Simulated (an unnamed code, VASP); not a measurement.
**InSb (honeycomb InSb, 1 layer) in two plane-wave programs**

Wanted: the spread between two codes on one cell, functional and k mesh. Of the first pair: The structure shown is the start of the unnamed-code relaxation below; VASP solves that cell, so the two are compared at the walk's first step.

Program: the unnamed code. Level of theory: plane waves, with VASP 6.6.1 beside it; PBE. Results are calculated unless marked as measured.

## Step 1: The starting structure

The cell holds 2 atoms: 1 Sb and 1 In. Its edges and angles: a = 4.650 Å, b = 4.650 Å, c = 15.750 Å, α = 90.0°, β = 90.0°, γ = 120.0°. Vacuum lies along c.

## Step 2: unnamed code: relaxation, PBE

The unnamed code runs on its default PAW (the set named soft_2) files.

The two programs are compared at the cell with which this relaxation starts, whose forces are those of its first step.

input.yaml

```yaml
crystal:
  lattice:
    - [4.65, 0.0, 0.0]
    - [-2.325, 4.0270181276, 0.0]
    - [0.0, 0.0, 15.75]
  atoms:
    - { symbol: Sb, position: [0.6666666667, 0.3333333333, 0.4761904762] }
    - { symbol: In, position: [0.3333333333, 0.6666666667, 0.5238095238] }
kpoints:
  mp_grid: { grid: [6, 6, 1] }
hamiltonian:
  xc: pbe
scf:
  occupations: { method: fermi_dirac, width: 0.05 }
  convergence: { dr2_threshold: 1.0e-08 }
efield:
  axis: 3
  dipole_correction: true
  ramp_position: 0.97
  ramp_width: 0.04
relax:
  f_tol: 0.01
  cell: { fix: [c, alpha, beta] }
output:
  write_potential: true
  write_density: true
  volumetric_format: npy
```

Command:

```sh
> dft run input.yaml --threads 2 --pin off --max-ram 4096MiB --backend cpu --events-out ev --progress --plain --runs-dir out
```

Numbers of over 12 decimals in the logs are rounded to 6 here.

Log:

```text
Warning: relax.cell: scf.convergence.dr2_threshold = 1e-8 eV is looser than the 2e-10 eV advised for a relaxation that steers and ends on the stress (1e-10 eV for each atom of the cell: 2). What an SCF threshold leaves in a stress goes as its square root, and in the free energy as the threshold itself, and one threshold admits the most on a small cell: [figures from the program's tests cut] Set scf.convergence.dr2_threshold to 2e-10 eV or tighter. The threshold is an SCF's pass mark: one that does not reach it within its budget of iterations ends unconverged, or closes short of it on a stop that the run arms, and scf.convergence.dr2_threshold's page says what that costs each kind of run
Engine: dft, aarch64-unknown-linux-gnu
Pseudopotentials: kind: paw
Pseudopotential: Sb, paw, valence charge 15, recommended cutoff 420 eV (normal), Sb.paw
Pseudopotential: In, paw, valence charge 13, recommended cutoff 420 eV (normal), In.paw
Functional definition: PBE
  parameter kappa = 0.804
  parameter beta = 0.066725
  exchange = pbe_x(kappa = kappa, mu = beta*pi^2/3)
  correlation = pbe_c(beta = beta)
Crystal: 2 atoms, lattice volume = 294.929 Å³
Basis set: ecut = 420 eV, 5807 PW (Γ), exchange–correlation on 64×64×216 points (8 copies of the dense FFT grid, shifted against one another)
Bands: 18, of which v1, the nominal top of the filled ones, is band 14 counted from 1 (13 counted from 0)
Symmetry: 6 space group operations
Space group: P3m1 (ITA 156), of the structure as read, at distance tolerance 6.7e-5 Å
k-points: 7 of 36 (time reversal used)
Non-local potential: Sb, projectors of the file, l = 0: 2, l = 1: 2, l = 2: 2, l = 3: 2
Non-local potential: In, projectors of the file, l = 0: 2, l = 1: 2, l = 2: 2, l = 3: 2
PAW form: soft (Blöchl's): semilocal exchange-correlation on the pseudo side does not see the compensation charge
PAW one-centre angular grid: Sb, 590 points (default); XC on 64 Gauss nodes
PAW one-centre angular grid: In, 590 points (default); XC on 64 Gauss nodes
Initial density: superposition of atomic densities (neutral atoms: chi_scale 0, normalization atom), corrected by the library's trained network
Initial wavefunctions: pseudopotential atomic-orbital guess
Functional: x = pbe(κ = 0.804, μ = 0.219515), c = pbe(β = 0.066725)
SCF iter   1: F=—  HF=-12081.816833 eV  |F-HF|=—  |Δ(HF+E_count)|=         —  Δρ=1.19e-3  dr2=9.89e-3  ethr=1.77e-3  p=0.045 e·Å  D=2.79e-2 V/Å  ΔV_dip=-0.44 eV  dr2_dipole=1.71e-3  V_vac-E_F(+/−)=4.26/4.70 eV  ⟨swp⟩=7.3  Hψ=763  notcnv=0
efield: sawtooth ramp at fractional position 0.9700 (set: `efield.ramp_position`, or a place that a band, a saddle search or an elastic batch's reference lends), width 0.0400; the density the first Hamiltonian is built on has a dipole p = 0.045 e·Å; the dipole correction subtracts the counter field D = 2.79e-2 V/Å, which shifts the + side's vacuum level by -0.44 eV against the − side's; the planar-averaged density in the ramp window peaks in size at 4.3e-5 e/Å³
preconditioner: auto → Resta (q_TF=auto, 1.843 Å⁻¹)  ε∞=1.5  [insulator: Δε(μ)=0.716 eV  Ē_g=13.158 eV  σ=0.050 eV  W_gap=1.00  n_scr=38 (ndim 8)  ℏωp=9.2 eV  f_vac=0.693  D(μ)=0.00/eV (n_scr^D=0)  ε∞_Penn≈1.5  vacuum switching on, ρ_ref=1.3e-2 e/Å³]
SCF iter   2: F=—  HF=-12081.817688 eV  |F-HF|=—  |Δ(HF+E_count)|=   8.55e-4  Δρ=7.91e-4  dr2=6.05e-3  ethr=3.53e-5  p=0.074 e·Å  D=4.52e-2 V/Å  ΔV_dip=-0.71 eV  dr2_dipole=8.15e-4  V_vac-E_F(+/−)=4.08/4.79 eV  ⟨swp⟩=2.1  Hψ=274  notcnv=0
SCF iter   3: F=—  HF=-12081.817588 eV  |F-HF|=—  |Δ(HF+E_count)|=   9.98e-5  Δρ=4.25e-4  dr2=1.32e-3  ethr=2.16e-5  p=0.061 e·Å  D=3.75e-2 V/Å  ΔV_dip=-0.59 eV  dr2_dipole=2.43e-4  V_vac-E_F(+/−)=4.14/4.73 eV  ⟨swp⟩=3.1  Hψ=239  notcnv=0
SCF iter   4: F=—  HF=-12081.818240 eV  |F-HF|=—  |Δ(HF+E_count)|=   6.52e-4  Δρ=2.10e-4  dr2=2.16e-4  ethr=4.71e-6  p=0.066 e·Å  D=4.07e-2 V/Å  ΔV_dip=-0.64 eV  dr2_dipole=2.62e-5  V_vac-E_F(+/−)=4.10/4.75 eV  ⟨swp⟩=2.9  Hψ=200  notcnv=0
SCF iter   5: F=—  HF=-12081.818446 eV  |F-HF|=—  |Δ(HF+E_count)|=   2.05e-4  Δρ=8.61e-5  dr2=2.63e-5  ethr=7.71e-7  p=0.069 e·Å  D=4.22e-2 V/Å  ΔV_dip=-0.66 eV  dr2_dipole=2.37e-6  V_vac-E_F(+/−)=4.08/4.75 eV  ⟨swp⟩=2.6  Hψ=188  notcnv=0
SCF iter   6: F=—  HF=-12081.818468 eV  |F-HF|=—  |Δ(HF+E_count)|=   2.25e-5  Δρ=3.19e-5  dr2=3.06e-6  ethr=9.40e-8  p=0.070 e·Å  D=4.28e-2 V/Å  ΔV_dip=-0.67 eV  dr2_dipole=6.89e-10  V_vac-E_F(+/−)=4.08/4.75 eV  ⟨swp⟩=2.0  Hψ=236  notcnv=0
[...]
SCF iter   4: F=—  HF=-12081.821037 eV  |F-HF|=—  |Δ(HF+E_count)|=   4.61e-5  Δρ=1.15e-5  dr2=1.75e-6  ethr=2.17e-8  p=0.071 e·Å  D=4.31e-2 V/Å  ΔV_dip=-0.68 eV  dr2_dipole=3.64e-7  V_vac-E_F(+/−)=4.08/4.76 eV  ⟨swp⟩=2.0  Hψ=190  notcnv=0
SCF iter   5: F=—  HF=-12081.821037 eV  |F-HF|=—  |Δ(HF+E_count)|=   2.87e-7  Δρ=4.11e-6  dr2=6.64e-8  ethr=6.26e-9  p=0.071 e·Å  D=4.32e-2 V/Å  ΔV_dip=-0.68 eV  dr2_dipole=3.96e-9  V_vac-E_F(+/−)=4.08/4.76 eV  ⟨swp⟩=2.0  Hψ=140  notcnv=0
SCF iter   6: F=-12081.821037 eV  HF=-12081.821037 eV  |F-HF|=2.33e-9  |Δ(HF+E_count)|=   2.30e-8  Δρ=1.06e-6  dr2=3.76e-9  ethr=3.57e-11  p=0.071 e·Å  D=4.32e-2 V/Å  ΔV_dip=-0.68 eV  dr2_dipole=1.32e-10  V_vac-E_F(+/−)=4.08/4.76 eV  ⟨swp⟩=9.3  Hψ=807  notcnv=0
SCF 3 converged in 6 iterations: F = -12081.821037 eV  dr2 = 3.76e-9
relax step   3: F+E_penalty+E_count = -12081.82103688 eV  Δ(F+E_penalty+E_count) = -6.692e-4 eV  max|allowed force component| = 4.120e-3 eV/Å  Δτ_max = 0.0115 Å  P = +0.009 GPa  Ω = 298.014 Å³  energy of the carried Pulay correction = -1.442e-4 eV  fix = [c, alpha, beta]  reactions: c -0.001 GPa  (6 SCF iters, accepted)
Initial wavefunctions: pseudopotential atomic-orbital guess (no wavefunctions were taken with the density)
iter 1 solved again at ethr=9.45e-7 eV; its pass at ethr=3.10e-3 eV (dr2=2.65e-4 eV) is discarded
SCF iter   1: F=—  HF=-12081.821113 eV  |F-HF|=—  |Δ(HF+E_count)|=         —  Δρ=7.36e-6  dr2=3.17e-8  ethr=9.45e-7  p=0.071 e·Å  D=4.32e-2 V/Å  ΔV_dip=-0.68 eV  dr2_dipole=1.76e-10  V_vac-E_F(+/−)=4.08/4.76 eV  ⟨swp⟩=3.0  Hψ=1093  notcnv=0
efield: sawtooth ramp at fractional position 0.9700 (set: `efield.ramp_position`, or a place that a band, a saddle search or an elastic batch's reference lends), width 0.0400; the density the first Hamiltonian is built on has a dipole p = 0.071 e·Å; the dipole correction subtracts the counter field D = 4.32e-2 V/Å, which shifts the + side's vacuum level by -0.68 eV against the − side's; the planar-averaged density in the ramp window peaks in size at 2.1e-7 e/Å³
eigensolver tolerance schedule: the retry pair's looser diagonalisation over-reported the residual by 8351.82 of it (diagonalisation noise at an unbounded share of the residual, at the tolerance the schedule requests for it); recorded, not acted on — ethr = c·dr2/N_el stays at c = 1.0e-1
preconditioner: auto → Resta (q_TF=auto, 1.840 Å⁻¹)  ε∞=1.5  [insulator: Δε(μ)=0.700 eV  Ē_g=13.141 eV  σ=0.050 eV  W_gap=1.00  n_scr=38 (ndim 8)  ℏωp=9.1 eV  f_vac=0.693  D(μ)=0.00/eV (n_scr^D=0)  ε∞_Penn≈1.5  vacuum switching on, ρ_ref=1.3e-2 e/Å³]
SCF iter   2: F=—  HF=-12081.821166 eV  |F-HF|=—  |Δ(HF+E_count)|=   5.24e-5  Δρ=3.21e-6  dr2=6.36e-9  ethr=3.57e-11  p=0.071 e·Å  D=4.32e-2 V/Å  ΔV_dip=-0.68 eV  dr2_dipole=1.95e-10  V_vac-E_F(+/−)=4.08/4.76 eV  ⟨swp⟩=10.3  Hψ=1148  notcnv=0
SCF iter   3: F=-12081.821170 eV  HF=-12081.821169 eV  |F-HF|=5.90e-7  |Δ(HF+E_count)|=   3.16e-6  Δρ=1.08e-6  dr2=4.90e-9  ethr=2.27e-11  p=0.071 e·Å  D=4.32e-2 V/Å  ΔV_dip=-0.68 eV  dr2_dipole=1.07e-9  V_vac-E_F(+/−)=4.08/4.76 eV  ⟨swp⟩=7.9  Hψ=832  notcnv=0
SCF 4 converged in 3 iterations: F = -12081.821170 eV  dr2 = 4.90e-9
relax step   4: F+E_penalty+E_count = -12081.82116957 eV  Δ(F+E_penalty+E_count) = -1.327e-4 eV  max|allowed force component| = 4.166e-3 eV/Å  Δτ_max = 0.0000 Å  P = +0.008 GPa  Ω = 298.014 Å³  fix = [c, alpha, beta]  reactions: c -0.002 GPa  stress off target by 1.36e-2 GPa on what of the cell is left free  SCF on the basis re-selected at this cell (its energy is not comparable with the rows above)  (3 SCF iters)
basis re-selected at this cell: Δ(F+E_penalty+E_count) = -1.327e-4 eV, ΔP = -0.000 GPa vs the last step (what re-selecting the basis moved, of the pressure what is left beyond the Pulay correction that the steps carried, after the strain that the cell walked since its last selection, with what the two solves' SCF thresholds leave and, on support functions, any second-order correction that the steps lacked; it is no m [...]
WARN: The input density's exchange-correlation potential varies sharply where the density is thin. Do not read a vacuum level from v_tot or v_xc, or from such a field of the output density. On a cell that repeats whose density bears no net charge and no dipole along the vacuum's axis use v_es (v_loc + v_h of the components); under efield.dipole_correction with no amplitude use v_es + v_field, which holds any external [...]
SCF converged after 3 iterations
Free energy (F): -12081.821170 eV
Harris-Foulkes:  -12081.821169 eV  (|F-HF|=5.90e-7)
Internal energy: -12081.821101 eV  (E = F + TS)
E sigma→0 (E₀):  -12081.821135 eV
Entropy (-TS):   -0.000069 eV (-0.034 meV/atom)
Fermi energy:    -1.760251 eV
Dipole field:    D = 0.043264 V/Å  (p = 0.071253 e·Å, saw-weighted, corrected)
Work function:   Φ+ = 4.0804 eV   Φ− = 4.7618 eV
Levels:          The Fermi level and band energies are counted from a zero that moves with the ramp; work functions are not
--- Per-component energies (eV) ---
  E_band       = -509.156670
  E_kinetic    = 447.776691
  E_local      = -10241.320513  (includes V_loc(G=0)·N_el)
  E_nonlocal   = 729.009129
  E_hartree    = 4773.034850
  E_xc         = -352.447496
  E_vxc        = -193.588408  (∫ρ·V_xc dr)
  E_paw        = -8729.570925  (= ΣΔE_a)
  E_vpaw       = -796.949154  (= ΣTr[D̂ρ^β])
  E_aug_tail   = 0.000024  (compensation charges beyond the density's cutoff)
  E_efield     = 0.001541  (sawtooth field / dipole correction)
  E_vefield    = -0.154497  (∫n·V_field dr)
  E_ewald      = 1291.695598
  E_smearing   = -0.000069  (= −TS)
  E_closure    = 0.000000  (closes the sum)
  Σ components = -12081.821170   (vs F -12081.821170, Δ=0.00e0)
--- Forces (eV/Å), atoms counted from 1 ---
  atom   1  Sb     0.00000000     0.00000000     0.00415413
  atom   2  In    -0.00000000    -0.00000000    -0.00417715
  max |Σ_I F_I| component: 2.30e-5 eV/Å
--- Stress (GPa, compression-positive) ---
        0.013560       0.000000      -0.000000
        0.000000       0.013560      -0.000000
       -0.000000      -0.000000      -0.001766
  P = ⅓ Tr σ = 0.0085 GPa (0.085 kbar)
--- Band table (eV; the first three rows and the last of 7) ---
  k-point 0: bands = [... 10 lower, -11.3639, -4.4135, -2.1361, -2.1361, -1.4357, 0.7305, 1.9768, 1.9768]
  k-point 1: bands = [... 10 lower, -11.1673, -4.8834, -3.1730, -2.4994, -0.2579, 0.8133, 1.9099, 2.7019]
  k-point 2: bands = [... 10 lower, -10.6626, -6.2988, -3.0439, -2.9855, -0.4389, 0.4951, 2.5590, 3.5495]
  k-point 6: bands = [... 10 lower, -10.1079, -7.1502, -4.4472, -2.1836, -0.8088, 2.3956, 3.0016, 3.5353]
--- Relaxed structure (3 steps of the walk, 3 accepted, 1 SCFs on fresh bases) ---
  F+E_penalty+E_count = -12081.82116957 eV   max|allowed force component| = 4.166e-3 eV/Å   (the final SCF, on the basis selected at the relaxed cell)
  cell:  # Å, volume = 298.0144 Å³
    - [4.674262, 0, 0]
    - [-2.337131, 4.048030, 0]
    - [0, 0, 15.75]
  atoms:
    - { symbol: Sb, position: [0.666667, 0.333333, 0.475628] }
    - { symbol: In, position: [0.333333, 0.666667, 0.524372] }
```

It took 13 s on 2 threads of Arm Neoverse N1, shared host; peak memory 0.46 GiB.

## Step 3: VASP: single point, PBE, start cell, pair 1

The same cell, functional, mesh and smearing now go to VASP, with its own data sets.

Lines of VASP's logs that name or quote its potential files are left out.

INCAR

```
SYSTEM = InSb
PREC = Accurate
ENCUT = 400
EDIFF = 1E-06
NELM = 120
ISMEAR = -1
SIGMA = 0.05
LREAL = .FALSE.
ALGO = Normal
GGA = PE
NBANDS = 15
LORBIT = 11
LWAVE = .FALSE.
LCHARG = .FALSE.
ISIF = 2
LDIPOL = .TRUE.
IDIPOL = 3
DIPOL = 0.5 0.5 0.5
LVHAR = .TRUE.
LASPH = .TRUE.
GGA_COMPAT = .FALSE.
EFERMI = MIDGAP
NELMDL = -8
```

POSCAR

```
InSb
1.0
    4.6500000000      0.0000000000      0.0000000000
   -2.3250000000      4.0270180000      0.0000000000
    0.0000000000      0.0000000000     15.7500000000
Sb In
1 1
Direct
    0.6666666253      0.3333332506      0.4761904762
    0.3333332920      0.6666665839      0.5238095238
```

KPOINTS

```
Automatic mesh
0
Gamma
6 6 1
0 0 0
```

Potentials, in the order of the species: Sb and In_d (PBE family, release 64).

Command:

```sh
> mpirun -np 1 vasp_std
```

Log:

```text
[banner, memory and clock lines left out]
running    1 mpi-ranks, on    1 nodes
 distrk:  each k-point on    1 cores,    1 groups
 distr:  one band on    1 cores,    1 groups

 POSCAR found type information on POSCAR SbIn
 POSCAR found :  2 types and       2 ions
 LDA part: xc-table for (Slater+PW92), standard interpolation
 POSCAR, INCAR and KPOINTS ok, starting setup
 FFT: planning ... GRIDC
 FFT: planning ... GRID_SOFT
 FFT: planning ... GRID
 WAVECAR not read
 entering main loop
       N       E                     dE             d eps       ncg     rms          rms(c)
DAV:   1     0.108228928860E+03    0.10823E+03   -0.60263E+03   218   0.717E+02
DAV:   2     0.182078317035E+01   -0.10641E+03   -0.10399E+03   245   0.209E+02
DAV:   3    -0.616095254865E+01   -0.79817E+01   -0.79429E+01   273   0.727E+01
DAV:   4    -0.640461352089E+01   -0.24366E+00   -0.24360E+00   284   0.173E+01
DAV:   5    -0.641101290068E+01   -0.63994E-02   -0.63992E-02   352   0.173E+00
DAV:   6    -0.641110645100E+01   -0.93550E-04   -0.93550E-04   314   0.174E-01
DAV:   7    -0.641111108269E+01   -0.46317E-05   -0.46317E-05   336   0.341E-02
DAV:   8    -0.641111126785E+01   -0.18516E-06   -0.18512E-06   267   0.659E-03    0.370E+00
DAV:   9    -0.621536164956E+01    0.19575E+00   -0.39750E-01   291   0.668E+00    0.204E+00
DAV:  10    -0.618606382315E+01    0.29298E-01   -0.14499E-01   273   0.258E+00    0.649E-01
DAV:  11    -0.618172712302E+01    0.43367E-02   -0.17950E-02   280   0.123E+00    0.288E-01
DAV:  12    -0.618089467896E+01    0.83244E-03   -0.32179E-03   273   0.350E-01    0.974E-02
DAV:  13    -0.618054292529E+01    0.35175E-03   -0.35983E-04   320   0.140E-01    0.591E-02
DAV:  14    -0.618009489450E+01    0.44803E-03   -0.55565E-04   280   0.999E-02    0.592E-02
[...]
DAV:  18    -0.618051290691E+01   -0.13207E-03   -0.40279E-05   238   0.185E-02    0.141E-02
DAV:  19    -0.618052269485E+01   -0.97879E-05   -0.11326E-06   247   0.671E-03    0.861E-03
DAV:  20    -0.618063397911E+01   -0.11128E-03   -0.11975E-05   252   0.949E-03    0.437E-03
DAV:  21    -0.618065492411E+01   -0.20945E-04   -0.11089E-06   226   0.324E-03    0.230E-03
DAV:  22    -0.618066901876E+01   -0.14095E-04   -0.12019E-06   219   0.373E-03    0.213E-03
DAV:  23    -0.618067166330E+01   -0.26445E-05   -0.15587E-07   196   0.209E-03    0.981E-04
DAV:  24    -0.618067337376E+01   -0.17105E-05   -0.13168E-07   196   0.101E-03    0.729E-04
DAV:  25    -0.618067371240E+01   -0.33864E-06   -0.28572E-08   196   0.108E-03
   1 F= -.61806737E+01 E0= -.61806422E+01  d E =-.629372E-04
```

Hardware: 1 MPI rank of AMD EPYC 7R43 (Zen 3), shared host.

[end of part 1 of 2]

[Lines on the potential files, build, host, timing and source positions are cut from VASP's logs without a mark.]

[Logs are printed without paths, hosts, clocks, repeated set-up lines and the standing remarks that a program may print on its own settings, such as how far it seeks lower states.]

[Hosts, paths, dates, database ids (printed as entryN), source tags and the programs' standing remarks are cut or masked in the printed files.]

[VASP runs that did not converge can be left out without a line of their own.]
